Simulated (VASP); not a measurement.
All values below come from PBE GGA with D3 dispersion (zero damping), VASP's PBE PAW potentials (set 64) (plane waves; VASP 6.6.1).

VASP input:

### POSCAR
```
Os
1
    1.3677300857    -2.3689776450     0.0000000000
    1.3677300857     2.3689776450     0.0000000000
   -0.0000000000     0.0000000000     4.3185223765
Os
2
Direct
  0.3333330000   0.6666670000   0.2500000000
  0.6666670000   0.3333330000   0.7500000000
```

### INCAR
```
# general
SYSTEM   =  Os
PREC     =  Accurate
ENCUT    =  520   # plane-wave cut-off (eV)
LREAL    =  .FALSE.   # projection in real space or not
LASPH    =  .TRUE.
ICHARG   =  11   # fixed density

# electronic loop
EDIFF    =  1E-7
NELM     =  100
ALGO     =  Normal   # blocked Davidson
LMAXMIX  =  6

# smearing
ISMEAR   =  0
SIGMA    =  0.05   # width (eV)

# functional
GGA      =  PE   # PBE
IVDW     =  11   # D3, zero damping

# output
LWAVE    =  .FALSE.
LCHARG   =  .FALSE.
LORBIT   =  11   # lm-projected
```

File KPOINTS:
```
k-points along high-symmetry lines
10
Line-mode
Reciprocal
  0.000000   0.000000   0.000000 ! GAMMA
  0.000000   0.500000   0.000000 ! M

  0.000000   0.500000   0.000000 ! M
 -0.333333   0.666667   0.000000 ! K

 -0.333333   0.666667   0.000000 ! K
  0.000000   0.000000   0.000000 ! GAMMA

  0.000000   0.000000   0.000000 ! GAMMA
  0.000000   0.000000   0.500000 ! A

  0.000000   0.000000   0.500000 ! A
  0.000000   0.500000   0.500000 ! L

  0.000000   0.500000   0.500000 ! L
 -0.333333   0.666667   0.500000 ! H

 -0.333333   0.666667   0.500000 ! H
  0.000000   0.000000   0.500000 ! A

  0.000000   0.500000   0.500000 ! L
  0.000000   0.500000   0.000000 ! M

 -0.333333   0.666667   0.500000 ! H
 -0.333333   0.666667   0.000000 ! K
```

POTCAR, in this order: Os (PBE.64 set). Program: vasp_std. Read from the step before: CHGCAR.

The resulting files:

File OSZICAR:
```
       N       E                     dE             d eps       ncg     rms          rms(c)
DAV:   1     0.106720562752E+03    0.10672E+03   -0.77344E+03  2160   0.128E+03
DAV:   2    -0.147033575085E+02   -0.12142E+03   -0.10943E+03  2276   0.397E+02
DAV:   3    -0.224362151532E+02   -0.77329E+01   -0.70667E+01  2712   0.795E+01
DAV:   4    -0.226482118023E+02   -0.21200E+00   -0.20933E+00  2264   0.133E+01
DAV:   5    -0.226506245978E+02   -0.24128E-02   -0.24124E-02  2532   0.120E+00
DAV:   6    -0.226506847632E+02   -0.60165E-04   -0.60163E-04  2540   0.161E-01
DAV:   7    -0.226506864187E+02   -0.16555E-05   -0.16558E-05  2580   0.202E-02
DAV:   8    -0.226506864955E+02   -0.76840E-07   -0.78100E-07  2076   0.349E-03
   1 F= -.23841561E+02 E0= -.23841083E+02  d E =-.956803E-03
```

OUTCAR:
```
 val. band max:        9.4991748374   @ k =   0.0000   0.0000   0.0000

 cond. band min:       9.5552320939   @ k =   0.0000   0.2778   0.0000



 k-point     1 :       0.0000    0.0000    0.0000
  band No.  band energies     occupation
      1      -1.4773      2.00000
      2       1.6713      2.00000
      3       6.4032      2.00000
      4       6.4032      2.00000
      5       6.6691      2.00000
      6       7.2462      2.00000
      7       7.2462      2.00000
      8       7.8921      2.00000
      9       7.8921      2.00000
     10       9.4992      1.71828
     11      11.1469      0.00000
     12      11.1470      0.00000

 k-point     2 :       0.0000    0.0556    0.0000
  band No.  band energies     occupation
      1      -1.3519      2.00000
      2       1.7831      2.00000
      3       6.1181      2.00000
      4       6.5134      2.00000
      5       6.9196      2.00000
      6       7.1703      2.00000
      7       7.3492      2.00000
      8       7.7422      2.00000
      9       7.8017      2.00000
     10       8.8907      2.00000
     11      11.2103      0.00000
     12      11.9386      0.00000

 k-point     3 :       0.0000    0.1111    0.0000
  band No.  band energies     occupation
      1      -0.9860      2.00000
      2       2.0963      2.00000
      3       5.6956      2.00000
      4       6.8399      2.00000
      5       6.9373      2.00000
      6       7.1398      2.00000
      7       7.3141      2.00000
      8       7.5623      2.00000
      9       7.6531      2.00000
     10       8.2456      2.00000
     11      11.3711      0.00000
     12      13.2935      0.00000

 k-point     4 :       0.0000    0.1667    0.0000
  band No.  band energies     occupation
      1      -0.4129      2.00000
      2       2.5281      2.00000
      3       5.2935      2.00000
      4       6.2128      2.00000
      5       6.6694      2.00000
      6       7.2393      2.00000
      7       7.3695      2.00000
...
```

The density is held fixed in this step, so its total energy and stress have no physical meaning. Unless said otherwise, spin-orbit coupling is left out, though it shifts the bands of the heavy elements here.

The crystal is Os in the hcp structure, a metal. The "val. band max" and "cond. band min" in OUTCAR are only partly filled levels on either side of this run's Fermi level, not the edges of a band gap. That Fermi level and the occupations come from filling the k-points on the path alone; the metal's true Fermi level has to be taken from a self-consistent run on a full mesh. It was relaxed first.
